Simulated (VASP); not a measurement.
An input for the unnamed code (written as the equivalent of a VASP run, and not itself run):

Unnamed-code input:
```yaml
crystal:
  lattice:
    - [0.0000000, 2.8850000, 2.8850000]
    - [2.8850000, 0.0000000, 2.8850000]
    - [2.8850000, 2.8850000, 0.0000000]
  atoms:
    - { symbol: Ag, position: [0.0000000, 0.0000000, 0.0000000] }
    - { symbol: Br, position: [0.5000000, 0.5000000, 0.5000000] }
kpoints:
  mp_grid: { grid: [7, 7, 7] }
hamiltonian:
  xc: r2scan
  pseudopotentials: { kind: paw }
scf:
  occupations: { method: gaussian, width: 0.05 }
  max_iter: 100
relax:
  max_steps: 60
  f_tol: 0.01
  cell: {}
output: { forces: true, stress: true, eigenvalues: true }
```

Write the VASP files for the same calculation (r2SCAN).

One answer among several that fit: 
### POSCAR
```
AgBr
1.0
  0.0000000000   2.8850000000   2.8850000000
  2.8850000000   0.0000000000   2.8850000000
  2.8850000000   2.8850000000   0.0000000000
Ag Br
1 1
Cartesian
  0.0000000000   0.0000000000   0.0000000000
  2.8850000000   2.8850000000   2.8850000000
```

INCAR:
```
# general
SYSTEM  = AgBr
PREC    = Accurate
ENCUT   = 520
LREAL   = .FALSE.   # projection in real space or not
LASPH   = .TRUE.   # aspherical one-centre terms

# electronic loop
EDIFF   = 1E-6   # SCF stop (eV)
NELM    = 100
ALGO    = Normal
LMAXMIX = 4   # l cut-off of mixed one-centre charges
LMIXTAU = .TRUE.

# smearing
ISMEAR  = 0   # Gaussian
SIGMA   = 0.05   # width (eV)

# functional
METAGGA = R2SCAN

# ions
IBRION  = 2
NSW     = 60
ISIF    = 3   # ions, shape and volume
EDIFFG  = -0.01   # ionic stop

# output
LWAVE   = .FALSE.
LCHARG  = .FALSE.
```

KPOINTS:
```
Automatic mesh
0
Gamma
7 7 7
0 0 0
```

POTCAR, in this order: Ag Br (PBE.64 set). Program: vasp_std.

Limits of the translation: each code has its own PAW files, so the cut-off isn't converted (ENCUT is set for VASP's; basis.ecutwfc is left out, and the unnamed code then takes the one that its files recommend); the unnamed code stops its SCF on the density residual and VASP on the energy change (EDIFF).

The compound is AgBr in the rock salt structure. This run relaxes it. Symmetry was kept, so distortions that lower it aren't found.
